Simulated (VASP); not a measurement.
Input:

```
CELL_PARAMETERS angstrom
     -3.03492     3.03492     1.68093
      3.03492    -3.03492     1.68093
      3.03492     3.03492    -1.68093
ATOMIC_POSITIONS crystal
  Y  0.75000 0.25000 0.50000
  Y  0.00000 0.00000 0.00000
```

Method: PBEsol GGA, VASP's PBE PAW potentials (set 64) (plane waves; VASP 6.6.1). Settings: 400 eV cut-off, 14×14×14 Γ-centred mesh, tetrahedra with Blöchl corrections, potentials Y_sv, 15 bands (semicore included).

### Question
Tabulate the total density of states (states/eV per cell) against energy (eV; zero at the valence-band maximum or, without a gap, the Fermi level).

### Answer

```
E (eV) | DOS (states/eV)
    -9.96 |  0.00
    -9.76 |  0.00
    -9.65 |  0.00
    -9.46 |  0.00
    -9.26 |  0.00
    -9.16 |  0.00
    -8.96 |  0.00
    -8.76 |  0.00
    -8.56 |  0.00
    -8.46 |  0.00
    -8.26 |  0.00
    -8.06 |  0.00
    -7.96 |  0.00
    -7.76 |  0.00
    -7.56 |  0.00
    -7.46 |  0.00
    -7.26 |  0.00
    -7.06 |  0.00
    -6.86 |  0.00
    -6.76 |  0.00
    -6.56 |  0.00
    -6.36 |  0.00
    -6.26 |  0.00
    -6.06 |  0.00
    -5.86 |  0.00
    -5.76 |  0.00
    -5.56 |  0.00
    -5.36 |  0.00
    -5.26 |  0.00
    -5.06 |  0.00
    -4.86 |  0.00
    -4.66 |  0.00
    -4.56 |  0.04
    -4.36 | # 0.12
    -4.16 | # 0.18
    -4.06 | # 0.20
    -3.86 | # 0.24
    -3.66 | # 0.29
    -3.56 | ## 0.31
    -3.36 | ## 0.36
    -3.16 | ## 0.41
    -2.96 | ## 0.47
    -2.86 | ### 0.50
    -2.66 | ### 0.58
    -2.46 | #### 0.70
    -2.36 | #### 0.76
    -2.16 | #### 0.84
    -1.96 | ###### 1.13
    -1.86 | ####### 1.37
    -1.66 | ############ 2.32
    -1.46 | ############### 2.85
    -1.26 | ############################ 5.42
    -1.17 | ################### 3.63
    -0.96 | ####### 1.36
    -0.77 | #### 0.68
    -0.67 | #### 0.71
    -0.47 | ########### 2.07
    -0.27 | ################# 3.35
    -0.17 | ####################### 4.53
     0.03 | ##################### 3.97
     0.23 | ################### 3.72
     0.33 | ############################## 5.80
     0.53 | ########## 1.95
     0.73 | ############# 2.45
     0.93 | ################## 3.42
     1.03 | ################ 3.15
     1.23 | ############ 2.36
     1.43 | ########### 2.20
     1.53 | ########## 2.03
     1.73 | ########### 2.21
     1.93 | ############# 2.49
     2.03 | ########### 2.07
     2.23 | ############### 2.98
     2.43 | ################# 3.23
     2.63 | ####### 1.27
     2.73 | ##### 1.04
     2.93 | #### 0.82
     3.13 | #### 0.73
     3.23 | #### 0.68
     3.43 | # 0.27
```
Within 2 eV below the Fermi level the largest weight inside VASP's projection spheres is Y d, then Y p. Only 15 bands were computed, semicore bands included, so the density of empty states is complete only near the Fermi level. Higher up it can be too low, even well below 2.43 eV, and the fall above 2.43 eV is not the upper edge of the d band.

The structure was generated: Y was put into the beta-Sn type (I4_1/amd), which need not be its known phase. It was relaxed first, which changed the volume by -11 %.
